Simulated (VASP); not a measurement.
Level of theory: PBE GGA with spin-orbit coupling, VASP's PBE PAW potentials (set 64) (plane waves; VASP).

A VASP calculation is set up with these files.

### KPOINTS
```
Automatic mesh
0
Gamma
5 5 1
0 0 0
```

**INCAR**
```
# general
SYSTEM       =InSe
PREC         =Accurate
ENCUT        =300
LREAL        =.False.
LASPH        =.True.

# electronic loop
EDIFF        =1E-6
NELM         =100
ALGO         =Normal
LMAXMIX      =4

# smearing
ISMEAR       =-1
SIGMA        =0.05

# functional
GGA          =PE
GGA_COMPAT   =.False.

# spin
MAGMOM       =0.0 0.0 0.0 0.0 0.0 0.0 0.0 0.0 0.0 0.0 0.0 0.0 0.0 0.0 0.0 0.0 0.0 0.0 0.0 0.0 0.0 0.0 0.0 0.0
LSORBIT      =.True.
LNONCOLLINEAR=.True.

# ions
ISIF         =2

# output
LWAVE        =.False.
LCHARG       =.False.
LORBIT       =11
```

POSCAR:
```
InSe
1
    4.1160980000     0.0000000000     0.0000000000
   -2.0580490000     3.5646450000     0.0000000000
    0.0000000000     0.0000000000    17.7491230000
In Se
4 4
Direct
  0.3333330000   0.6666670000   0.3303000000
  0.6666670000   0.3333330000   0.6697000000
  0.6666670000   0.3333330000   0.8303000000
  0.3333330000   0.6666670000   0.1697000000
  0.3333330000   0.6666670000   0.5973200000
  0.6666670000   0.3333330000   0.4026800000
  0.6666670000   0.3333330000   0.0973200000
  0.3333330000   0.6666670000   0.9026800000
```

POTCAR, in this order: In_d Se (PBE.64 set). Program: vasp_ncl.

**Question.** What does the run give for the energy per atom (σ→0), largest force?

**Answer.** 
energy per atom (σ→0): -3.573 eV/atom
largest force: 0.185 eV/Å

File OSZICAR:
```
...
DAV:   9    -0.285853068540E+02   -0.19403E-02   -0.21390E-02  1344   0.763E-01    0.739E-01
DAV:  10    -0.285866769998E+02   -0.13701E-02   -0.44043E-03  1216   0.602E-01    0.153E-01
DAV:  11    -0.285870405719E+02   -0.36357E-03   -0.79019E-04  1040   0.199E-01    0.692E-02
DAV:  12    -0.285872061360E+02   -0.16556E-03   -0.15919E-04  1160   0.571E-02    0.337E-02
DAV:  13    -0.285872407105E+02   -0.34575E-04   -0.33131E-05  1088   0.286E-02    0.113E-02
DAV:  14    -0.285872468447E+02   -0.61342E-05   -0.85239E-06   888   0.121E-02    0.388E-03
DAV:  15    -0.285872476224E+02   -0.77775E-06   -0.12220E-06   744   0.108E-02
   1 F= -.28587248E+02 E0= -.28586748E+02  d E =-.999067E-03  mag=     0.0000     0.0000    -0.0000
```

The structure comes from a computed database's InSe entry (P6_3/mmc). The cell was not relaxed at this level. The run is one of a series of settings (GGA_COMPAT = .FALSE., LNONCOLLINEAR = .TRUE., LSORBIT = .TRUE., MAGMOM = 0.0 0.0 0.0 0.0 0.0 0.0 0.0 0.0 0.0 0.0 0.0 0.0 0.0 0.0 0.0 0.0 0.0 0.0 0.0 0.0 0.0 0.0 0.0 0.0, program vasp_ncl against the base run), some of them coarse on purpose.
